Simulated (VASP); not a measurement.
VASP input:

**KPOINTS**
```
Automatic mesh
0
Gamma
7 7 7
0 0 0
```

**INCAR**
```
SYSTEM = CrF2
PREC = Accurate
ENCUT = 520
EDIFF = 1E-6
NELM = 100
ALGO = Normal
LREAL = .FALSE.
LASPH = .TRUE.
ISMEAR = 0
SIGMA = 0.05
GGA = PE
LMAXMIX = 4
LORBIT = 10
LWAVE = .FALSE.
LCHARG = .FALSE.
ISIF = 2
ISPN = 2
```

### POSCAR
```
CrF2
1
    1.3062090000     0.7541400000     5.0574490000
   -1.3062090000     0.7541400000     5.0574490000
    0.0000000000    -1.5082810000     5.0574490000
Cr F
1 2
Direct
  0.0000000000   0.0000000000   0.0000000000
  0.7523000000   0.7523000000   0.7523000000
  0.5810000000   0.5810000000   0.5810000000
```

POTCAR, in this order: Cr_pv F (PBE.64 set). Program: vasp_std.

### Question
What happens when VASP runs on this input?

### Answer
There is a fault: ISPIN is misspelt, so the run is not spin-polarised. The run ends without an error. Against the sound run, the energy per atom (σ→0) rises by 0.077 eV/atom; the pressure falls by 5.77 GPa; the largest force rises by 0.609 eV/Å.

### standard output
```
 POSCAR found type information on POSCAR CrF
 POSCAR found :  2 types and       3 ions
 Reading from existing POTCAR
 Reading from existing POTCAR
 LDA part: xc-table for (Slater+PW92), standard interpolation
 POSCAR, INCAR and KPOINTS ok, starting setup
 WAVECAR not read
 entering main loop
       N       E                     dE             d eps       ncg     rms          rms(c)
DAV:   1     0.285907989775E+03    0.28591E+03   -0.15953E+04  1496   0.172E+03
DAV:   2    -0.536614248168E+01   -0.29127E+03   -0.28630E+03  1823   0.468E+02
DAV:   3    -0.195053228003E+02   -0.14139E+02   -0.14007E+02  1566   0.115E+02
DAV:   4    -0.197165157476E+02   -0.21119E+00   -0.21076E+00  1746   0.138E+01
DAV:   5    -0.197209066853E+02   -0.43909E-02   -0.43898E-02  1696   0.191E+00    0.180E+01
DAV:   6    -0.176752137023E+02    0.20457E+01   -0.19877E+01  1877   0.503E+01    0.915E+00
DAV:   7    -0.173815521129E+02    0.29366E+00   -0.39837E+00  1930   0.247E+01    0.647E+00
DAV:   8    -0.173724937693E+02    0.90583E-02   -0.32160E-01  1724   0.668E+00    0.907E-01
DAV:   9    -0.173734633293E+02   -0.96956E-03   -0.29334E-02  2006   0.161E+00    0.675E-01
DAV:  10    -0.173736173743E+02   -0.15404E-03   -0.16871E-03  1738   0.477E-01    0.238E-01
DAV:  11    -0.173736313925E+02   -0.14018E-04   -0.27789E-04  1620   0.195E-01    0.101E-01
DAV:  12    -0.173736389559E+02   -0.75634E-05   -0.57863E-05  1595   0.783E-02    0.122E-02
DAV:  13    -0.173736397526E+02   -0.79672E-06   -0.51542E-06  1694   0.279E-02
   1 F= -.17373640E+02 E0= -.17369980E+02  d E =-.731871E-02
```

File OUTCAR:
```
------------------------ aborting loop because EDIFF is reached ----------------------------------------
  FORCE on cell =-STRESS in cart. coord.  units (eV):
  Direction    XX          YY          ZZ          XY          YZ          ZX
  --------------------------------------------------------------------------------------
  Total        2.7908952      2.7908968      4.6839264     -0.0000000     -0.0000003      0.0000000
  in kB      149.5913604    149.5914459    251.0574113     -0.0000000     -0.0000165      0.0000000
  external PRESSURE =     183.4134059 kB  Pullay stress =       0.0000000 kB
  volume of cell :       29.89
      direct lattice vectors                 reciprocal lattice vectors
     1.306209000  0.754140000  5.057449000     0.382787134  0.221002192  0.065909396
    -1.306209000  0.754140000  5.057449000    -0.382787134  0.221002192  0.065909396
     0.000000000 -1.508281000  5.057449000     0.000000000 -0.442004384  0.065909352
 POSITION                                       TOTAL-FORCE (eV/Angst)
 -----------------------------------------------------------------------------------
      0.00000      0.00000      0.00000         0.000000     -0.000000      0.000230
      0.00000     -0.00000     11.41416         0.000000     -0.000000      1.521731
      0.00000     -0.00000      8.81513         0.000000      0.000000     -1.521961
 -----------------------------------------------------------------------------------
    total drift:                                0.000000      0.000012      0.000181
  FREE ENERGIE OF THE ION-ELECTRON SYSTEM (eV)
  ---------------------------------------------------
  free  energy   TOTEN  =       -17.3736397526 eV

  energy  without entropy=      -17.3663210386  energy(sigma->0) =      -17.36998040

 total charge

# of ion       s       p       d       tot
------------------------------------------
    1        0.274   6.318   4.298  10.889
    2        1.745   4.355   0.000   6.100
    3        1.745   4.354   0.000   6.100
--------------------------------------------------
tot          3.764  15.027   4.298  23.089
```
(Selected blocks of OUTCAR.)

To mend it, set ISPIN = 2, set MAGMOM = 3.0 0.0 0.0, remove ISPN.

The mended run (PBE GGA, plane waves, VASP's PBE PAW potentials (set 64)) converges, and its OSZICAR ends with
```
   1 F= -.17602270E+02 E0= -.17600310E+02  d E =-.391810E-02  mag=     2.0000
```

The structure was generated: CrF2 was put into the 3R-MoS2 type (R3m), which need not be its known phase. The cell was not relaxed at this level. The faulty run is not spin-polarised. The mended run is ferromagnetic and ended at 2 μB per cell, a low-spin state of Cr(II). High-spin and antiferromagnetic states were not compared, so it need not be the ground state, and the differences above hold for this state only.
